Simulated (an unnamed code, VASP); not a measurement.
**Two plane-wave programs on AgPt2**

```
Pt Ag
1.0
     2.77469    0.00000    0.00000
     1.38734    2.40295    0.00000
     0.00000    0.00000   35.12418
Pt Ag
6 3
Direct
  0.00000 0.00000 0.24035
  0.33333 0.33333 0.30522
  0.66667 0.66667 0.36915
  0.00000 0.00000 0.43314
  0.33333 0.33333 0.49753
  0.66667 0.66667 0.56261
  0.00000 0.00000 0.62916
  0.33333 0.33333 0.69706
  0.66667 0.66667 0.76578
```

Alike in both runs: functional PBEsol; k mesh 18 × 18 × 1; occupations gaussian, width 0.1 eV; no spin polarisation.

The unnamed code relaxed the structure, and its values are those at the end. VASP's run is a single point on that final structure, the one shown.

|  | VASP | unnamed code |
| --- | --- | --- |
| version | VASP 6.6.1 | unnamed code |
| potentials or method | VASP PAW PBE potentials, release 64 (Pt, Ag) | scalar-relativistic, plane waves, PAW |
| plane-wave cutoff (eV) | 520 | 420 |
| valence electrons in the cell | 93 | 165 |

|  | VASP | unnamed code | unnamed code less VASP |
| --- | --- | --- | --- |
| gap on the k mesh at the Fermi level (eV) | none | none | - |
| rms of the force components (eV/Å) | 0.006 | 0.002 | -0.0039 |

A gap of «none» marks a metal or a gap that the smearing closes. The functional is the same, so the differences come from potentials, cutoffs and numerics. The two sets of potentials don't hold the same shells in valence. The unnamed code warned: «xc_potential_rough_in_thin_density».

Caveats: the PAW data sets were made with another functional, which shifts forces and pressure a little (VASP). The runs have no spin-orbit coupling, so splittings on Pt are missing.

Time and hardware:

|  | unnamed code | VASP |
| --- | --- | --- |
| wall time | 105 s | not given |
| run on | 4 threads | 1 core |
| processor | Arm Neoverse V1 | Intel Xeon Platinum 8488C (Sapphire Rapids) |
| launch command | `dft run input.yaml --threads 4 --pin off --max-ram 8192MiB --backend cpu --events-out ev --progress --plain --runs-dir out` | `mpirun -np 1 vasp_std > vasp.out` |

Each time is that of a single run on a shared host, so it is rough. The unnamed code's time covers its whole relaxation, of 4 steps. The unnamed code was a development build.
